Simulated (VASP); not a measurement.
Method: PBE GGA with D4 dispersion, VASP's PBE PAW potentials (set 64) (plane waves; VASP 6.6.1).

Input for VASP

File KPOINTS:
```
k-points along high-symmetry lines
15
Line-mode
Reciprocal
  0.000000   0.000000   0.000000 ! GAMMA
  0.500000  -0.500000   0.500000 ! H

  0.500000  -0.500000   0.500000 ! H
  0.000000   0.000000   0.500000 ! N

  0.000000   0.000000   0.500000 ! N
  0.000000   0.000000   0.000000 ! GAMMA

  0.000000   0.000000   0.000000 ! GAMMA
  0.250000   0.250000   0.250000 ! P

  0.250000   0.250000   0.250000 ! P
  0.500000  -0.500000   0.500000 ! H

  0.250000   0.250000   0.250000 ! P
  0.000000   0.000000   0.500000 ! N
```

**INCAR**
```
ALGO  =  Normal
EDIFF  =  1E-7
ENCUT  =  520
GGA  =  PE
ICHARG  =  11
ISMEAR  =  0
IVDW  =  13
LASPH  =  .TRUE.
LCHARG  =  .FALSE.
LMAXMIX  =  4
LORBIT  =  11
LREAL  =  .FALSE.
LWAVE  =  .FALSE.
NELM  =  100
PREC  =  Accurate
SIGMA  =  0.05
SYSTEM  =  V
```

POSCAR:
```
V
1
   -1.4878599401     1.4878599401     1.4878599401
    1.4878599401    -1.4878599401     1.4878599401
    1.4878599401     1.4878599401    -1.4878599401
V
1
Direct
  0.0000000000   0.0000000000   0.0000000000
```

POTCAR, in this order: V_sv (PBE.64 set). Program: vasp_std. Read from the step before: CHGCAR.

What VASP printed:

**OUTCAR**
```
 ion  position               nearest neighbor table
   1  0.000  0.000  0.000-
  LATTYP: Found a body centered cubic cell.
 ALAT       =     2.9757198802
 Subroutine PRICEL returns:
 Original cell was already a primitive cell.
 Subroutine GETGRP returns: Found 48 space group operations
The static configuration has the point symmetry O_h .
The dynamic configuration has the point symmetry O_h .
 Subroutine INISYM returns: Found 48 space group operations
   k-points           NKPTS =     90   k-points in BZ     NKDIM =     90   number of bands    NBANDS=     10
   number of dos      NEDOS =    301   number of ions     NIONS =      1
   total plane-waves  NPLWV =   8000
   dimension x,y,z NGX =    20 NGY =   20 NGZ =   20
   dimension x,y,z NGXF=    40 NGYF=   40 NGZF=   40
   ions per type =               1
   PREC   = accura    normal or accurate (medium, high low for compatibility)
   ISTART =      0    job   : 0-new  1-cont  2-samecut
   ICHARG =     11    charge: 1-file 2-atom 10-const
   ISPIN  =      1    spin polarized calculation?
   LNONCOLLINEAR =      F non collinear calculations
   LSORBIT =      F    spin-orbit coupling
   INIWAV =      1    electr: 0-lowe 1-rand  2-diag
   ENCUT  =  520.0 eV  38.22 Ry    6.18 a.u.   4.79  4.79  4.79*2*pi/ulx,y,z
   NELM   =    100;   NELMIN=  2; NELMDL= -5     # of ELM steps
   EDIFF  = 0.1E-06   stopping-criterion for ELM
   LREAL  =      F    real-space projection
   NLSPLINE    = F    spline interpolate recip. space projectors
   LMAXMIX     =    4 max onsite mixed and CHGCAR
   VOSKOWN=      0    Vosko Wilk Nusair interpolation
   EDIFFG = 0.1E-05   stopping-criterion for IOM
   NSW    =      0    number of steps for IOM
   NBLOCK =      1;   KBLOCK =      1    inner block; outer block
   IBRION =     -1    ionic relax: 0-MD 1-quasi-New 2-CG
   NFREE  =      0    steps in history (QN), initial steepest desc. (CG)
   ISIF   =      2    stress and relaxation
   ISYM   =      2    0-nonsym 1-usesym 2-fastsym
   TEIN   =    0.0    initial temperature
   TEBEG  =    0.0;   TEEND  =   0.0 temperature during run
   SMASS  =  -3.00    Nose mass-parameter (am)
   PSTRESS=    0.0 pullay stress
   NELECT =      13.0000    total number of electrons
   EFERMI =   0.00;   METHOD = LEGACY
   ISMEAR =     0;   SIGMA  =   0.05  broadening in eV -4-tet -1-fermi 0-gaus
   IALGO  =     38    algorithm
   LDIAG  =      T    sub-space diagonalisation (order eigenvalues)
   IMIX   =      4    mixing-type and parameters
     AMIX     =   0.40;   BMIX     =  1.00
     AMIX_MAG =   1.60;   BMIX_MAG =  1.00
     AMIN     =   0.10
   GGA     = PE    functional components
   VOSKOWN =     0    Vosko Wilk Nusair interpolation
   LHFCALC =     F    Hartree Fock is set to
   LHFONE  =     F    Hartree Fock one center treatment
   AEXX    =    0.0000 exact exchange contribution
   IVDW    =    13    specifies the selected vdW correction
   LEPSILON=     F    determine dielectric tensor
   LRPA    =     F    only Hartree local field effects (RPA)
  energy-cutoff  :      520.00
  volume of cell :       13.17
      direct lattice vectors                 reciprocal lattice vectors
    -1.487859940  1.487859940  1.487859940     0.000000000  0.336053137  0.336053137
     1.487859940 -1.487859940  1.487859940     0.336053137  0.000000000  0.336053137
     1.487859940  1.487859940 -1.487859940     0.336053137  0.336053137  0.000000000
 k-point     1 :   0.0000 0.0000 0.0000  plane waves:     369
 k-point     2 :   0.0357-0.0357 0.0357  plane waves:     361
 k-point     3 :   0.0714-0.0714 0.0714  plane waves:     361
 k-point     4 :   0.1071-0.1071 0.1071  plane waves:     357
 k-point     5 :   0.1429-0.1429 0.1429  plane waves:     349
 k-point     6 :   0.1786-0.1786 0.1786  plane waves:     353
 k-point     7 :   0.2143-0.2143 0.2143  plane waves:     353
 k-point     8 :   0.2500-0.2500 0.2500  plane waves:     354
 k-point     9 :   0.2857-0.2857 0.2857  plane waves:     346
 k-point    10 :   0.3214-0.3214 0.3214  plane waves:     358
 k-point    11 :   0.3571-0.3571 0.3571  plane waves:     354
...
```

**OSZICAR**
```
       N       E                     dE             d eps       ncg     rms          rms(c)
DAV:   1     0.856753124273E+02    0.85675E+02   -0.74962E+03  1800   0.144E+03
DAV:   2    -0.844013116147E+01   -0.94115E+02   -0.91899E+02  1844   0.368E+02
DAV:   3    -0.986818585297E+01   -0.14281E+01   -0.13947E+01  1868   0.531E+01
DAV:   4    -0.987688065203E+01   -0.86948E-02   -0.86908E-02  1872   0.440E+00
DAV:   5    -0.987698737376E+01   -0.10672E-03   -0.10672E-03  1868   0.477E-01
DAV:   6    -0.987699002109E+01   -0.26473E-05   -0.26481E-05  1868   0.683E-02
DAV:   7    -0.987699010937E+01   -0.88274E-07   -0.88417E-07  1800   0.110E-02
   1 F= -.10211657E+02 E0= -.10207934E+02  d E =-.744549E-02
```

OUTCAR:
```
 val. band max:       10.3923494448   @ k =   0.0357  -0.0357   0.0357

 cond. band min:      10.3955880093   @ k =   0.0000   0.0000   0.0357



 k-point     1 :       0.0000    0.0000    0.0000
  band No.  band energies     occupation
      1     -53.7117      2.00000
      2     -26.9753      2.00000
      3     -26.9753      2.00000
      4     -26.9753      2.00000
      5       3.3519      2.00000
      6      10.3999      0.86106
      7      10.3999      0.86103
      8      10.3999      0.86103
      9      12.4656      0.00000
     10      12.4656      0.00000

 k-point     2 :       0.0357   -0.0357    0.0357
  band No.  band energies     occupation
      1     -53.7064      2.00000
      2     -26.9930      2.00000
      3     -26.9830      2.00000
      4     -26.9830      2.00000
      5       3.4576      2.00000
      6      10.3923      1.03088
      7      10.3923      1.03086
      8      10.4377      0.21384
      9      12.3796      0.00000
     10      12.4977      0.00000

 k-point     3 :       0.0714   -0.0714    0.0714
  band No.  band energies     occupation
      1     -53.6908      2.00000
      2     -27.0437      2.00000
      3     -27.0057      2.00000
      4     -27.0057      2.00000
      5       3.7682      2.00000
      6      10.3758      1.38705
      7      10.3758      1.38703
      8      10.5497      0.00001
      9      12.1288      0.00000
     10      12.5901      0.00000

 k-point     4 :       0.1071   -0.1071    0.1071
  band No.  band energies     occupation
      1     -53.6661      2.00000
      2     -27.1207      2.00000
      3     -27.0427      2.00000
      4     -27.0427      2.00000
      5       4.2636      2.00000
      6      10.3669      1.55215
      7      10.3669      1.55214
      8      10.7321      0.00000
      9      11.7332      0.00000
     10      12.7317      0.00000

 k-point     5 :       0.1429   -0.1429    0.1429
  band No.  band energies     occupation
...
```

The density is held fixed in this step, so its total energy and stress have no physical meaning. V is a metal: the printed valence band maximum and conduction band minimum don't bound a gap. The occupations follow from a Fermi level set on the k-points of the path alone, not on a full mesh.

The compound is V in the bcc structure. It was relaxed first, which changed the volume by -5 %. The run is not spin-polarised, so no magnetic state was tried.
